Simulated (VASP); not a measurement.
# LuInI2O2 (P4mm) in VASP: notebook

LuInI2O2 is run at these levels: PBE; tasks: single point, relaxation of cell and atoms.

All numbers are computed with VASP 6.6.1; they aren't measurements. Logs are shortened: lines on timing, memory, paths and dates and some standing lists are left out, and cuts for length are marked.

**1. The cell of the first run**

It takes space group P4mm (No. 99, tetragonal). Conventional cell: a = 3.893 Å, b = 3.893 Å, c = 9.999 Å, α = 90.00°, β = 90.00°, γ = 90.00°. Lu (site symmetry 4mm) has 4 O at 2.22 Å within 2.9 Å. In (site symmetry 4mm) has 4 O at 2.22 Å within 2.9 Å. I (site symmetry 4mm) has 4 Lu at 3.34 Å and 4 O at 3.54 Å and 4 I at 3.89 Å and 1 In at 4.02 Å within 4.4 Å. I (site symmetry 4mm) has 4 In at 3.36 Å and 4 O at 3.56 Å and 4 I at 3.89 Å and 1 Lu at 4.05 Å within 4.4 Å. O (site symmetry 2mm) has 2 In at 2.22 Å and 2 Lu at 2.22 Å and 4 O at 2.75 Å within 2.9 Å.

**2. Single point, PBE**

INCAR reads:

```
PREC = Accurate ; ENCUT = 520
EDIFF = 1E-6 ; ISMEAR = 0
SIGMA = 0.03 ; LREAL = F
LASPH = T ; NELM = 100
ALGO = Normal ; ISIF = 2
LWAVE = F ; LCHARG = F
GGA = PE ; NBANDS = 41
```

KPOINTS reads:

```
regular mesh
0
Gamma
  6 6 4
```

POSCAR reads:

```
LuInI2O2
1.0
    3.8934629124      0.0000000000      0.0000000000
    0.0000000000      3.8934629124      0.0000000000
    0.0000000000      0.0000000000      9.9993009711
Lu In I O
1 1 2 2
Direct
    0.0000000000      0.5000000000      0.3932152385
    0.5000000000      0.0000000000      0.6057378759
    0.5000000000      0.0000000000      0.2038723450
    0.0000000000      0.5000000000      0.7978272258
    0.0000000000      0.0000000000      0.4996736574
    0.5000000000      0.5000000000      0.4996736574
```

Potentials or basis: VASP PAW PBE potentials, release 64 (Lu, In_d, I, O).

Run with:

```console
$ cat potpaw_PBE.64/Lu/POTCAR potpaw_PBE.64/In_d/POTCAR potpaw_PBE.64/I/POTCAR potpaw_PBE.64/O/POTCAR > POTCAR
$ mpirun -np 1 vasp_std > vasp.out
```

OUTCAR:

```text
PREC = Accurate
   ENCUT = 520
   EDIFF = 1E-6
   ISMEAR = 0
   LREAL = F
   LASPH = T
   NELM = 100
   ISIF = 2
   GGA = PE

 ion  position               nearest neighbor table
   1  0.000  0.500  0.393-   5 2.22   6 2.22   5 2.22   6 2.22   3 3.34   3 3.34   3 3.34   3 3.34
                             2 3.48   2 3.48   2 3.48   2 3.48
   2  0.500  0.000  0.606-   5 2.22   6 2.22   6 2.22   5 2.22   4 3.36   4 3.36   4 3.36   4 3.36
                             1 3.48   1 3.48   1 3.48   1 3.48
   3  0.500  0.000  0.204-   1 3.34   1 3.34   1 3.34   1 3.34
   4  0.000  0.500  0.798-   2 3.36   2 3.36   2 3.36   2 3.36
   5  0.000  0.000  0.500-   2 2.22   2 2.22   1 2.22   1 2.22
   6  0.500  0.500  0.500-   2 2.22   2 2.22   1 2.22   1 2.22

  LATTYP: Found a simple tetragonal cell.
 ALAT       =     3.8934629124
 C/A-ratio  =     2.5682281291

  Lattice vectors:

 A1 = (   3.8934629124,   0.0000000000,   0.0000000000)
 A2 = (   0.0000000000,   3.8934629124,   0.0000000000)
 A3 = (   0.0000000000,   0.0000000000,   9.9993009711)

Analysis of symmetry for initial positions (statically):
=====================================================================
 Subroutine PRICEL returns:
 Original cell was already a primitive cell.

 Routine SETGRP: Setting up the symmetry group for a
 simple tetragonal supercell.

 Subroutine GETGRP returns: Found  8 space group operations
 (whereof  4 operations were pure point group operations)
 out of a pool of 16 trial point group operations.

The static configuration has the point symmetry C_2v.
 The point group associated with its full space group is C_4v.

Analysis of symmetry for dynamics (positions and initial velocities):
=====================================================================
 Subroutine PRICEL returns:
 Original cell was already a primitive cell.

 Routine SETGRP: Setting up the symmetry group for a
 simple tetragonal supercell.

 Subroutine GETGRP returns: Found  8 space group operations
 (whereof  4 operations were pure point group operations)
 out of a pool of 16 trial point group operations.

The dynamic configuration has the point symmetry C_2v.
 The point group associated with its full space group is C_4v.

 Subroutine INISYM returns: Found  8 space group operations
 (whereof  4 operations are pure point group operations),
 and found     1 'primitive' translations

----------------------------------------------------------------------------------------

                                     Primitive cell

  volume of cell :     151.5799

  direct lattice vectors                    reciprocal lattice vectors
     3.893462912  0.000000000  0.000000000     0.256840767  0.000000000  0.000000000
     0.000000000  3.893462912  0.000000000     0.000000000  0.256840767  0.000000000
     0.000000000  0.000000000  9.999300971     0.000000000  0.000000000  0.100006991

  length of vectors
     3.893462912  3.893462912  9.999300971     0.256840767  0.256840767  0.100006991

  position of ions in fractional coordinates (direct lattice)
     0.000000000  0.500000000  0.393215238
     0.500000000  0.000000000  0.605737876
     0.500000000  0.000000000  0.203872345
     0.000000000  0.500000000  0.797827226
     0.000000000  0.000000000  0.499673657
     0.500000000  0.500000000  0.499673657

  ion indices of the primitive-cell ions
   primitive index   ion index
                 1           1
                 2           2
                 3           3
                 4           4
                 5           5
                 6           6

----------------------------------------------------------------------------------------

 KPOINTS: regular mesh

Automatic generation of k-mesh.
 Grid dimensions read from file:
 generate k-points for:    6    6    4

 Generating k-lattice:

  Cartesian coordinates                     Fractional coordinates (reciprocal lattice)
     0.042806794  0.000000000  0.000000000     0.166666667  0.000000000  0.000000000
     0.000000000  0.042806794  0.000000000     0.000000000  0.166666667  0.000000000
     0.000000000  0.000000000  0.025001748     0.000000000  0.000000000  0.250000000

  Length of vectors
     0.042806794  0.042806794  0.025001748

  Shift w.r.t. Gamma in fractional coordinates (k-lattice)
     0.000000000  0.000000000  0.000000000

 Subroutine IBZKPT returns following result:
 ===========================================

 Found     30 irreducible k-points:

 Following reciprocal coordinates:
            Coordinates               Weight
  0.000000  0.000000  0.000000      1.000000
  0.166667  0.000000  0.000000      4.000000
  0.333333  0.000000  0.000000      4.000000
  0.500000  0.000000  0.000000      2.000000
  0.166667  0.166667  0.000000      4.000000
  0.333333  0.166667  0.000000      8.000000
[... 16 lines left out ...]
  0.333333  0.000000  0.500000      4.000000
  0.500000  0.000000  0.500000      2.000000
 [... further k-points ...]
   k-points           NKPTS =     30   k-points in BZ     NKDIM =     30   number of bands    NBANDS=     41
   number of dos      NEDOS =    301   number of ions     NIONS =      6
   total plane-waves  NPLWV =  72000
   dimension x,y,z NGX =    30 NGY =   30 NGZ =   80
   dimension x,y,z NGXF=    60 NGYF=   60 NGZF=  160
   ions per type =               1   1   2   2
   NGX,Y,Z   is equivalent  to a cutoff of  12.81, 12.81, 13.30 a.u.
   NGXF,Y,Z  is equivalent  to a cutoff of  25.62, 25.62, 26.60 a.u.
 SYSTEM =  unknown system
   PREC   = accura    normal or accurate (medium, high low for compatibility)
   ISTART =      0    job   : 0-new  1-cont  2-samecut
   ICHARG =      2    charge: 1-file 2-atom 10-const
   ISPIN  =      1    spin polarized calculation?
   LNONCOLLINEAR =      F non collinear calculations
   LSORBIT =      F    spin-orbit coupling
   LASPH  =      T    aspherical Exc in radial PAW
   ENCUT  =  520.0 eV  38.22 Ry    6.18 a.u.   7.24  7.24 18.59*2*pi/ulx,y,z
   NELM   =    100;   NELMIN=  2; NELMDL= -5     # of ELM steps
   EDIFF  = 0.1E-05   stopping-criterion for ELM
   LREAL  =      F    real-space projection
   EDIFFG = 0.1E-04   stopping-criterion for IOM
   NSW    =      0    number of steps for IOM
   IBRION =     -1    ionic relax: 0-MD 1-quasi-New 2-CG
   NFREE  =      0    steps in history (QN), initial steepest desc. (CG)
   ISIF   =      2    stress and relaxation
   ISYM   =      2    0-nonsym 1-usesym 2-fastsym
   POTIM  = 0.5000    time-step for ionic-motion
   TEBEG  =    0.0;   TEEND  =   0.0 temperature during run
   PSTRESS=    0.0 pullay stress
   NELECT =      64.0000    total number of electrons
   NUPDOWN=      -1.0000    fix difference up-down
   EMIN   =  10.00;   EMAX   =-10.00  energy-range for DOS
   EFERMI =   0.00;   METHOD = LEGACY
   ISMEAR =     0;   SIGMA  =   0.03  broadening in eV -4-tet -1-fermi 0-gaus
   EFERMI_NEDOS =   21; number of points for ismear=-14 and -15
   IALGO  =     38    algorithm
   IMIX   =      4    mixing-type and parameters
     AMIX     =   0.40;   BMIX     =  1.00
     AMIX_MAG =   1.60;   BMIX_MAG =  1.00
  volume/ion in A,a.u.               =      25.26       170.49
  Fermi-wavevector in a.u.,A,eV,Ry     =   1.228158  2.320882 20.522649  1.508372
  Thomas-Fermi vector in A             =   2.363094
   LORBIT       =      0    0 simple, 1 ext, 2 COOP (PROOUT), +10 PAW based schemes
   GGA     = PE    functional components
   LHFCALC =     F    Hartree Fock is set to
   AEXX    =    0.0000 exact exchange contribution
   IVDW    =     0    specifies the selected vdW correction
   LEPSILON=     F    determine dielectric tensor
   LRPA    =     F    only Hartree local field effects (RPA)
 non-spin polarized calculation
 Gauss-broadening in eV      SIGMA  =   0.03
  energy-cutoff  :      520.00
  volume of cell :      151.58
 maximum number of plane-waves:      4148
 NGX is ok and might be reduce to    30
   NGX = 15   NGY = 15   NGZ = 37

 number of electron      63.9999994 magnetization

 Free energy of the ion-electron system (eV)
  ---------------------------------------------------
  ext. energy  EPLUGINS =         0.00000000
  ---------------------------------------------------
  free energy    TOTEN  =       -30.37257892 eV

  energy without entropy =      -30.37199277  energy(sigma->0) =      -30.37228584

 E-fermi :   3.0981     XC(G=0):  -9.0880

 val. band max:        3.0850634034   @ k =   0.5000   0.5000   0.5000
 cond. band min:       3.1326737081   @ k =   0.5000   0.5000   0.2500
 fundamental gap:      0.0476103047
 Fermi energy:         3.0981171791

 k-point     1 :       0.0000    0.0000    0.0000
  band No.  band energies     occupation
      1     -51.8799      2.00000
      2     -22.7971      2.00000
      3     -22.5387      2.00000
      4     -22.5387      2.00000
      5     -14.9328      2.00000
      6     -14.2676      2.00000
[... 33 lines left out ...]
     40      10.2449      0.00000
     41      10.3394      0.00000

 k-point     2 :       0.1667    0.0000    0.0000
  band No.  band energies     occupation
      1     -51.8792      2.00000
      2     -22.7906      2.00000
      3     -22.5923      2.00000
      4     -22.5364      2.00000
      5     -14.8416      2.00000
      6     -14.2639      2.00000
[... 33 lines left out ...]
     40      10.0401      0.00000
     41      10.2373      0.00000

 k-point     3 :       0.3333    0.0000    0.0000
  band No.  band energies     occupation
      1     -51.8780      2.00000
      2     -22.7771      2.00000
      3     -22.6970      2.00000
      4     -22.5317      2.00000
      5     -14.6461      2.00000
      6     -14.2770      2.00000
[... 33 lines left out ...]
     40       9.5263      0.00000
     41      10.3293      0.00000

 k-point     4 :       0.5000    0.0000    0.0000
  band No.  band energies     occupation
      1     -51.8774      2.00000
      2     -22.7661      2.00000
      3     -22.7520      2.00000
      4     -22.5294      2.00000
      5     -14.5261      2.00000
      6     -14.3093      2.00000
[... 825 lines left out ...]
     40      10.0607      0.00000
     41      10.1575      0.00000

 k-point    23 :       0.3333    0.0000    0.5000
  band No.  band energies     occupation
      1     -51.8780      2.00000
      2     -22.7771      2.00000
      3     -22.6970      2.00000
      4     -22.5317      2.00000
      5     -14.6460      2.00000
      6     -14.2771      2.00000
[... 33 lines left out ...]
     40       9.7674      0.00000
     41      10.3574      0.00000

 k-point    24 :       0.5000    0.0000    0.5000
  band No.  band energies     occupation
      1     -51.8774      2.00000
      2     -22.7661      2.00000
      3     -22.7520      2.00000
      4     -22.5294      2.00000
      5     -14.5261      2.00000
      6     -14.3092      2.00000
[... 33 lines left out ...]
     40       9.9624      0.00000
     41      10.4412      0.00000

 [... further k-points ...]

------------------------ aborting loop because EDIFF is reached ----------------------------------------

  FORCE on cell =-STRESS in cart. coord.  units (eV):
  Direction    XX          YY          ZZ          XY          YZ          ZX
  --------------------------------------------------------------------------------------
  -------------------------------------------------------------------------------------
  Total        0.2979046      0.2979046      0.1912921      0.0000000      0.0000000      0.0000000
  in kB        3.1488074      3.1488074      2.0219288      0.0000000      0.0000000      0.0000000
  external PRESSURE =       2.7731812 kB  Pullay stress =       0.0000000 kB

 VOLUME and BASIS-vectors are now :
 -----------------------------------------------------------------------------
  energy-cutoff  :      520.00
  volume of cell :      151.58
      direct lattice vectors                 reciprocal lattice vectors
     3.893462912  0.000000000  0.000000000     0.256840767  0.000000000  0.000000000
     0.000000000  3.893462912  0.000000000     0.000000000  0.256840767  0.000000000
     0.000000000  0.000000000  9.999300971     0.000000000  0.000000000  0.100006991

 POSITION                                       TOTAL-FORCE (eV/Angst)
 -----------------------------------------------------------------------------------
      0.00000      1.94673      3.93188         0.000000      0.000000     -0.122559
      1.94673      0.00000      6.05696         0.000000      0.000000      0.034471
      1.94673      0.00000      2.03858         0.000000      0.000000     -0.007726
      0.00000      1.94673      7.97771         0.000000      0.000000      0.007190
      0.00000      0.00000      4.99639         0.000000      0.000000      0.044312
      1.94673      1.94673      4.99639         0.000000      0.000000      0.044312
 -----------------------------------------------------------------------------------
    total drift:                                0.000000      0.000000     -0.000879

  FREE ENERGIE OF THE ION-ELECTRON SYSTEM (eV)
  ---------------------------------------------------
  free  energy   TOTEN  =       -30.3725789214 eV

  energy  without entropy=      -30.3719927660  energy(sigma->0) =      -30.37228584
```

Wall time 2.3 min (1 thread of Intel Xeon 6975P-C (Granite Rapids), shared host); peak memory 0.39 GiB.

What came out:

```
Free energy            : -30.3726 eV
Pressure               : 0.3 GPa
Largest force          : 0.123 eV/Å
Band gap on the k mesh : 0.01 eV (least direct gap 0.96 eV)
```

Forces on the atoms (eV/Å):
```
Lu   0.000  0.000 -0.123
In   0.000  0.000  0.034
I    0.000  0.000 -0.008
I    0.000  0.000  0.007
O    0.000  0.000  0.044
O    0.000  0.000  0.044
```

Caveat: the smearing spreads over this small gap; semilocal functionals underestimate gaps, and a narrow one can read as zero; spin-orbit coupling is left out, which moves the levels of the heavy elements; this functional lacks dispersion, which binds layers or chains, so the pressure and a relaxed spacing across them are unreliable. A k mesh can miss the band edges.

**3. Relaxation of cell and atoms, PBE**

This run uses another cell than the first one, of 20.45 Å³/atom.

INCAR reads:

```
ALGO = Normal
EDIFF = 1E-6
EDIFFG = -0.02
ENCUT = 600
GGA = PE
IBRION = 2
ISIF = 3
ISMEAR = 0
LASPH = T
LCHARG = F
LREAL = F
LWAVE = F
NELM = 60
NSW = 80
PREC = Accurate
SIGMA = 0.03
```

KPOINTS reads:

```
k-points
0
Gamma
  6 6 4
```

POSCAR reads:

```
LuInI2O2
1.0
    3.6939086156      0.0000000000      0.0000000000
    0.0000000000      3.6939086156      0.0000000000
    0.0000000000      0.0000000000      8.9939734964
Lu In I O
1 1 2 2
Direct
    0.0000000000      0.5000000000      0.3892578800
    0.5000000000      0.0000000000      0.6107421200
    0.5000000000      0.0000000000      0.1850750200
    0.0000000000      0.5000000000      0.8149249800
    0.0000000000      0.0000000000      0.5000000000
    0.5000000000      0.5000000000      0.5000000000
```

Potentials or basis: VASP PAW PBE potentials, release 64 (Lu, In_d, I, O).

Run with:

```console
$ cat potpaw_PBE.64/Lu/POTCAR potpaw_PBE.64/In_d/POTCAR potpaw_PBE.64/I/POTCAR potpaw_PBE.64/O/POTCAR > POTCAR
$ mpirun -np 1 vasp_std > vasp.out
```

Wall time 45 min (1 thread of Intel Xeon 6975P-C (Granite Rapids), shared host); peak memory 0.39 GiB.

Results (log left out):

```
Free energy                           : -30.3615 eV
Relaxed volume                        : 24.88 Å³/atom
Relaxed cell                          : a = 3.900 Å, b = 3.900 Å, c = 9.815 Å, α = 90.00°, β = 90.00°, γ = 90.00°
Space group after relaxing (to 0.1 Å) : P4mm (No. 99)
Energy gained by relaxing             : 168.3 meV/atom
Ionic steps                           : 42
Pressure after relaxing               : 0.0 GPa
Largest force after relaxing          : 0.018 eV/Å
Band gap on the k mesh                : 0.01 eV (least direct gap 0.95 eV)
```

Forces on the atoms (eV/Å):
```
Lu   0.000  0.000  0.015
In   0.000  0.000  0.006
I    0.000  0.000 -0.003
I    0.000  0.000 -0.018
O    0.000  0.000  0.000
O    0.000  0.000  0.000
```

Stress tensor (GPa, compression positive):
```
-0.07  0.00  0.00
 0.00 -0.07  0.00
 0.00  0.00  0.00
```

Step by step:
```csv
step,energy change (eV),largest force (eV/Å),pressure (GPa),volume (Å³)
1,0.0000,2.9822,16.78,122.72
3,-0.9751,0.6180,-0.11,140.86
5,-0.9759,0.4809,0.59,139.88
7,-0.9948,0.1101,0.20,142.05
9,-0.9964,0.0950,-0.18,143.03
11,-0.9980,0.1112,0.14,143.11
13,-1.0017,0.1032,0.16,144.20
15,-1.0046,0.1370,-0.06,146.54
17,-1.0069,0.0990,-0.13,147.32
19,-1.0087,0.0448,0.10,147.62
21,-1.0091,0.0704,0.02,148.54
23,-1.0093,0.0248,0.01,148.18
25,-1.0095,0.0568,0.10,148.85
27,-1.0097,0.0222,0.02,148.49
29,-1.0097,0.0313,0.08,148.58
31,-1.0097,0.0368,-0.02,148.75
33,-1.0097,0.0423,-0.07,148.91
35,-1.0097,0.0395,-0.05,148.83
37,-1.0097,0.0377,-0.01,148.81
39,-1.0100,0.0376,0.01,149.04
41,-1.0100,0.0290,-0.05,149.37
42,-1.0101,0.0184,-0.05,149.30
```

Final structure:
```
Lu In I O
1.0
     3.90025    0.00000    0.00000
     0.00000    3.90025    0.00000
     0.00000    0.00000    9.81460
Lu In I O
1 1 2 2
Direct
  0.00000 0.50000 0.39061
  0.50000 0.00000 0.60766
  0.50000 0.00000 0.19840
  0.00000 0.50000 0.80383
  0.00000 0.00000 0.49975
  0.50000 0.50000 0.49975
```

Levels at points of the mesh, in eV from the valence-band top:
| k point | band 28 | band 29 | band 30 | band 31 | band 32 | band 33 | band 34 | band 35 | band 36 | band 37 |
| --- | --- | --- | --- | --- | --- | --- | --- | --- | --- | --- |
| (0.00, 0.00, 0.00) | -0.83 | -0.61 | -0.61 | -0.39 | -0.39 | 0.82 | 3.33 | 4.51 | 5.12 | 5.14 |
| (0.50, 0.00, 0.00) | -2.25 | -1.34 | -1.23 | -0.31 | 0.00 | 2.13 | 4.65 | 4.82 | 5.40 | 5.51 |
| (0.50, 0.50, 0.00) | -1.80 | -1.77 | -1.52 | -1.01 | -0.95 | 0.13 | 3.09 | 4.80 | 4.80 | 5.39 |
| (0.00, 0.00, 0.50) | -1.51 | -0.62 | -0.62 | -0.39 | -0.39 | 1.16 | 3.48 | 4.27 | 5.12 | 5.17 |
| (0.50, 0.00, 0.50) | -2.42 | -1.18 | -1.11 | -0.31 | 0.00 | 2.06 | 4.63 | 4.72 | 4.92 | 5.53 |
| (0.50, 0.50, 0.50) | -1.87 | -1.77 | -1.46 | -1.01 | -0.94 | 0.01 | 3.13 | 4.91 | 4.91 | 5.61 |

Caveat: the volume moved by over 15 % at a fixed basis, so the end points are rough; the smearing spreads over this small gap; semilocal functionals underestimate gaps, and a narrow one can read as zero; spin-orbit coupling is left out, which moves the levels of the heavy elements; this functional lacks dispersion, which binds layers or chains, so the pressure and a relaxed spacing across them are unreliable. A k mesh can miss the band edges.

The gap in the log of VASP goes by the Fermi energy; the results here count the filled bands.